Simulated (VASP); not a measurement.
# BaCaS2 (P4/mmm) in VASP: single point with PBE

Aim: the single point of BaCaS2 with PBE.

Everything below comes from runs of VASP 6.6.1. Logs are shortened: lines on timing, memory, paths and dates and some standing lists are left out, and cuts for length are marked.

**1. The cell of the first run**

Symmetry: P4/mmm, No. 123, tetragonal system. The conventional cell has a = 4.334 Å, b = 4.334 Å, c = 6.119 Å, α = 90.00°, β = 90.00°, γ = 90.00°. Within 4.0 Å of Ca (site symmetry 4/mmm) lie 6 S at 3.06 Å. S (site symmetry 4/mmm) has 2 Ca at 3.06 Å and 4 Ba at 3.06 Å within 4.0 Å. Within 4.0 Å of S (site symmetry 4/mmm) lie 2 Ba at 3.06 Å and 4 Ca at 3.06 Å. Within 4.0 Å of Ba (site symmetry 4/mmm) lie 6 S at 3.06 Å.

**2. Single point, PBE**

File INCAR:

```
PREC     = Accurate       # precision mode
ENCUT    = 500            # plane-wave cutoff, eV
EDIFF    = 1E-6           # SCF threshold, eV
ISMEAR   = 0              # smearing method
SIGMA    = 0.01           # smearing width, eV
LREAL    = F              # projectors in reciprocal space
LASPH    = T              # aspherical terms in the spheres
NELM     = 120            # most SCF steps
ALGO     = Normal         # electronic algorithm
ISIF     = 2              # what is computed and relaxed
LWAVE    = F              # write WAVECAR
LCHARG   = T              # write CHGCAR
GGA      = PE             # functional
LELF     = T              # ELF
LVHAR    = T            
NBANDS   = 24             # bands
GGA_COMPAT= F
```

File KPOINTS:

```
Automatic mesh
0
Gamma
  4 4 4
```

File POSCAR:

```
BaCaS2
1.0
    4.3337647119      0.0000000000      0.0000000000
    0.0000000000      4.3337647119      0.0000000000
    0.0000000000      0.0000000000      6.1186358593
Ca S Ba
1 2 1
Direct
    0.0000000000      0.0000000000      0.0000000000
    0.0000000000      0.0000000000      0.5000000000
    0.5000000000      0.5000000000      0.0000000000
    0.5000000000      0.5000000000      0.5000000000
```

Potentials or basis: VASP PAW PBE potentials, release 64 (Ca_sv, S, Ba_sv).

On the command line:

```
cat potpaw_PBE.64/Ca_sv/POTCAR potpaw_PBE.64/S/POTCAR potpaw_PBE.64/Ba_sv/POTCAR > POTCAR
mpirun -np 1 vasp_std > vasp.out
```

OUTCAR:

```text
PREC = Accurate
   ENCUT = 500
   EDIFF = 1E-6
   ISMEAR = 0
   LREAL = F
   LASPH = T
   NELM = 120
   ISIF = 2
   GGA = PE

 ion  position               nearest neighbor table
   1  0.000  0.000  0.000-
   2  0.000  0.000  0.500-   4 3.06   4 3.06   4 3.06   4 3.06
   3  0.500  0.500  0.000-   4 3.06   4 3.06
   4  0.500  0.500  0.500-   3 3.06   3 3.06   2 3.06   2 3.06   2 3.06   2 3.06

  LATTYP: Found a simple tetragonal cell.
 ALAT       =     4.3337647119
 C/A-ratio  =     1.4118523423

  Lattice vectors:

 A1 = (   4.3337647119,   0.0000000000,   0.0000000000)
 A2 = (   0.0000000000,   4.3337647119,   0.0000000000)
 A3 = (   0.0000000000,   0.0000000000,   6.1186358593)

Analysis of symmetry for initial positions (statically):
=====================================================================
 Subroutine PRICEL returns:
 Original cell was already a primitive cell.

 Routine SETGRP: Setting up the symmetry group for a
 simple tetragonal supercell.

 Subroutine GETGRP returns: Found 16 space group operations
 (whereof 16 operations were pure point group operations)
 out of a pool of 16 trial point group operations.

The static configuration has the point symmetry D_4h.

Analysis of symmetry for dynamics (positions and initial velocities):
=====================================================================
 Subroutine PRICEL returns:
 Original cell was already a primitive cell.

 Routine SETGRP: Setting up the symmetry group for a
 simple tetragonal supercell.

 Subroutine GETGRP returns: Found 16 space group operations
 (whereof 16 operations were pure point group operations)
 out of a pool of 16 trial point group operations.

The dynamic configuration has the point symmetry D_4h.

 Subroutine INISYM returns: Found 16 space group operations
 (whereof 16 operations are pure point group operations),
 and found     1 'primitive' translations

----------------------------------------------------------------------------------------

                                     Primitive cell

  volume of cell :     114.9173

  direct lattice vectors                    reciprocal lattice vectors
     4.333764712  0.000000000  0.000000000     0.230746260  0.000000000  0.000000000
     0.000000000  4.333764712  0.000000000     0.000000000  0.230746260  0.000000000
     0.000000000  0.000000000  6.118635859     0.000000000  0.000000000  0.163435122

  length of vectors
     4.333764712  4.333764712  6.118635859     0.230746260  0.230746260  0.163435122

  position of ions in fractional coordinates (direct lattice)
     0.000000000  0.000000000  0.000000000
     0.000000000  0.000000000  0.500000000
     0.500000000  0.500000000  0.000000000
     0.500000000  0.500000000  0.500000000

  ion indices of the primitive-cell ions
   primitive index   ion index
                 1           1
                 2           2
                 3           3
                 4           4

----------------------------------------------------------------------------------------

 KPOINTS: Automatic mesh

Automatic generation of k-mesh.
 Grid dimensions read from file:
 generate k-points for:    4    4    4

 Generating k-lattice:

  Cartesian coordinates                     Fractional coordinates (reciprocal lattice)
     0.057686565  0.000000000  0.000000000     0.250000000  0.000000000  0.000000000
     0.000000000  0.057686565  0.000000000     0.000000000  0.250000000  0.000000000
     0.000000000  0.000000000  0.040858781     0.000000000  0.000000000  0.250000000

  Length of vectors
     0.057686565  0.057686565  0.040858781

  Shift w.r.t. Gamma in fractional coordinates (k-lattice)
     0.000000000  0.000000000  0.000000000

 Subroutine IBZKPT returns following result:
 ===========================================

 Found     18 irreducible k-points:

 Following reciprocal coordinates:
            Coordinates               Weight
  0.000000  0.000000  0.000000      1.000000
  0.250000  0.000000  0.000000      4.000000
  0.500000  0.000000  0.000000      2.000000
  0.250000  0.250000  0.000000      4.000000
  0.500000  0.250000  0.000000      4.000000
  0.500000  0.500000  0.000000      1.000000
[... 10 lines left out ...]
  0.500000  0.250000  0.500000      4.000000
  0.500000  0.500000  0.500000      1.000000
   k-points           NKPTS =     18   k-points in BZ     NKDIM =     18   number of bands    NBANDS=     24
   number of dos      NEDOS =    301   number of ions     NIONS =      4
   total plane-waves  NPLWV =  49152
   dimension x,y,z NGX =    32 NGY =   32 NGZ =   48
   dimension x,y,z NGXF=    64 NGYF=   64 NGZF=   96
   ions per type =               1   2   1
   NGX,Y,Z   is equivalent  to a cutoff of  12.28, 12.28, 13.04 a.u.
   NGXF,Y,Z  is equivalent  to a cutoff of  24.55, 24.55, 26.08 a.u.
 SYSTEM =  unknown system
   PREC   = accura    normal or accurate (medium, high low for compatibility)
   ISTART =      0    job   : 0-new  1-cont  2-samecut
   ICHARG =      2    charge: 1-file 2-atom 10-const
   ISPIN  =      1    spin polarized calculation?
   LNONCOLLINEAR =      F non collinear calculations
   LSORBIT =      F    spin-orbit coupling
   LASPH  =      T    aspherical Exc in radial PAW
   ENCUT  =  500.0 eV  36.75 Ry    6.06 a.u.   7.90  7.90 11.16*2*pi/ulx,y,z
   NELM   =    120;   NELMIN=  2; NELMDL= -5     # of ELM steps
   EDIFF  = 0.1E-05   stopping-criterion for ELM
   LREAL  =      F    real-space projection
   EDIFFG = 0.1E-04   stopping-criterion for IOM
   NSW    =      0    number of steps for IOM
   IBRION =     -1    ionic relax: 0-MD 1-quasi-New 2-CG
   NFREE  =      0    steps in history (QN), initial steepest desc. (CG)
   ISIF   =      2    stress and relaxation
   ISYM   =      2    0-nonsym 1-usesym 2-fastsym
   POTIM  = 0.5000    time-step for ionic-motion
   TEBEG  =    0.0;   TEEND  =   0.0 temperature during run
   PSTRESS=    0.0 pullay stress
   NELECT =      32.0000    total number of electrons
   NUPDOWN=      -1.0000    fix difference up-down
   EMIN   =  10.00;   EMAX   =-10.00  energy-range for DOS
   EFERMI =   0.00;   METHOD = LEGACY
   ISMEAR =     0;   SIGMA  =   0.01  broadening in eV -4-tet -1-fermi 0-gaus
   EFERMI_NEDOS =   21; number of points for ismear=-14 and -15
   IALGO  =     38    algorithm
   IMIX   =      4    mixing-type and parameters
     AMIX     =   0.40;   BMIX     =  1.00
     AMIX_MAG =   1.60;   BMIX_MAG =  1.00
  volume/ion in A,a.u.               =      28.73       193.87
  Fermi-wavevector in a.u.,A,eV,Ry     =   1.069046  2.020204 15.549546  1.142859
  Thomas-Fermi vector in A             =   2.204713
   LORBIT       =      0    0 simple, 1 ext, 2 COOP (PROOUT), +10 PAW based schemes
   GGA     = PE    functional components
   LHFCALC =     F    Hartree Fock is set to
   AEXX    =    0.0000 exact exchange contribution
   IVDW    =     0    specifies the selected vdW correction
   LEPSILON=     F    determine dielectric tensor
   LRPA    =     F    only Hartree local field effects (RPA)
 non-spin polarized calculation
 Gauss-broadening in eV      SIGMA  =   0.01
  energy-cutoff  :      500.00
  volume of cell :      114.92
 maximum number of plane-waves:      2950
 NGX is ok and might be reduce to    32
   NGX = 15   NGY = 15   NGZ = 23

 number of electron      31.9999995 magnetization

 Free energy of the ion-electron system (eV)
  ---------------------------------------------------
  ext. energy  EPLUGINS =         0.00000000
  ---------------------------------------------------
  free energy    TOTEN  =       -20.04044715 eV

  energy without entropy =      -20.04044715  energy(sigma->0) =      -20.04044715

 E-fermi :   1.9506     XC(G=0):  -8.7888

 val. band max:        1.8994544466   @ k =   0.0000   0.0000   0.0000
 cond. band min:       4.0383438721   @ k =   0.0000   0.0000   0.0000
 fundamental gap:      2.1388894254
 Fermi energy:         1.9505542436

 k-point     1 :       0.0000    0.0000    0.0000
  band No.  band energies     occupation
      1     -38.3767      2.00000
      2     -23.7488      2.00000
      3     -19.3565      2.00000
      4     -19.3454      2.00000
      5     -19.3454      2.00000
      6      -9.2201      2.00000
[... 16 lines left out ...]
     23       6.3007      0.00000
     24       7.6428      0.00000

 k-point     2 :       0.2500    0.0000    0.0000
  band No.  band energies     occupation
      1     -38.3761      2.00000
      2     -23.7344      2.00000
      3     -19.3613      2.00000
      4     -19.3552      2.00000
      5     -19.3436      2.00000
      6      -9.8771      2.00000
[... 16 lines left out ...]
     23       7.1520      0.00000
     24       7.7010      0.00000

 k-point     3 :       0.5000    0.0000    0.0000
  band No.  band energies     occupation
      1     -38.3756      2.00000
      2     -23.7200      2.00000
      3     -19.3770      2.00000
      4     -19.3540      2.00000
      5     -19.3417      2.00000
      6     -10.2901      2.00000
[... 16 lines left out ...]
     23       7.5833      0.00000
     24       8.4536      0.00000

 k-point     4 :       0.2500    0.2500    0.0000
  band No.  band energies     occupation
      1     -38.3756      2.00000
      2     -23.7211      2.00000
      3     -19.3595      2.00000
      4     -19.3571      2.00000
      5     -19.3541      2.00000
      6      -9.8557      2.00000
[... 16 lines left out ...]
     23       7.4504      0.00000
     24       8.2870      0.00000

 k-point     5 :       0.5000    0.2500    0.0000
  band No.  band energies     occupation
      1     -38.3750      2.00000
      2     -23.7076      2.00000
      3     -19.3729      2.00000
      4     -19.3553      2.00000
      5     -19.3529      2.00000
      6      -9.9757      2.00000
[... 289 lines left out ...]
 k-point    16 :       0.2500    0.2500    0.5000
  band No.  band energies     occupation
      1     -38.3756      2.00000
      2     -23.7199      2.00000
      3     -19.3597      2.00000
      4     -19.3570      2.00000
      5     -19.3565      2.00000
      6      -9.8719      2.00000
[... 16 lines left out ...]
     23       7.8318      0.00000
     24       7.8437      0.00000

 k-point    17 :       0.5000    0.2500    0.5000
  band No.  band energies     occupation
      1     -38.3750      2.00000
      2     -23.7064      2.00000
      3     -19.3731      2.00000
      4     -19.3555      2.00000
      5     -19.3552      2.00000
      6      -9.9538      2.00000
[... 16 lines left out ...]
     23       7.7386      0.00000
     24       8.4781      0.00000

 k-point    18 :       0.5000    0.5000    0.5000
  band No.  band energies     occupation
      1     -38.3745      2.00000
      2     -23.6940      2.00000
      3     -19.3687      2.00000
      4     -19.3687      2.00000
      5     -19.3543      2.00000
      6      -9.8131      2.00000
[... 16 lines left out ...]
     23       7.4906      0.00000
     24       8.8541      0.00000

------------------------ aborting loop because EDIFF is reached ----------------------------------------

  FORCE on cell =-STRESS in cart. coord.  units (eV):
  Direction    XX          YY          ZZ          XY          YZ          ZX
  --------------------------------------------------------------------------------------
  -------------------------------------------------------------------------------------
  Total        0.5212814      0.5212814      0.4914600      0.0000000      0.0000000      0.0000000
  in kB        7.2677098      7.2677098      6.8519396      0.0000000      0.0000000      0.0000000
  external PRESSURE =       7.1291197 kB  Pullay stress =       0.0000000 kB

 VOLUME and BASIS-vectors are now :
 -----------------------------------------------------------------------------
  energy-cutoff  :      500.00
  volume of cell :      114.92
      direct lattice vectors                 reciprocal lattice vectors
     4.333764712  0.000000000  0.000000000     0.230746260  0.000000000  0.000000000
     0.000000000  4.333764712  0.000000000     0.000000000  0.230746260  0.000000000
     0.000000000  0.000000000  6.118635859     0.000000000  0.000000000  0.163435122

 POSITION                                       TOTAL-FORCE (eV/Angst)
 -----------------------------------------------------------------------------------
      0.00000      0.00000      0.00000         0.000000      0.000000      0.000000
      0.00000      0.00000      3.05932         0.000000      0.000000      0.000000
      2.16688      2.16688      0.00000         0.000000      0.000000      0.000000
      2.16688      2.16688      3.05932         0.000000      0.000000      0.000000
 -----------------------------------------------------------------------------------
    total drift:                                0.000000     -0.000000     -0.000000

  FREE ENERGIE OF THE ION-ELECTRON SYSTEM (eV)
  ---------------------------------------------------
  free  energy   TOTEN  =       -20.0404471514 eV

  energy  without entropy=      -20.0404471514  energy(sigma->0) =      -20.04044715
```

Run time: 47 s. Hardware: 1 thread of Intel Xeon 8481C, shared host; peak memory 0.24 GiB.

What came out:

```
Free energy            : -20.0404 eV
Pressure               : 0.7 GPa
Band gap on the k mesh : 2.14 eV
```

Caveat: spin-orbit coupling is left out, which moves the levels of the heavy elements.
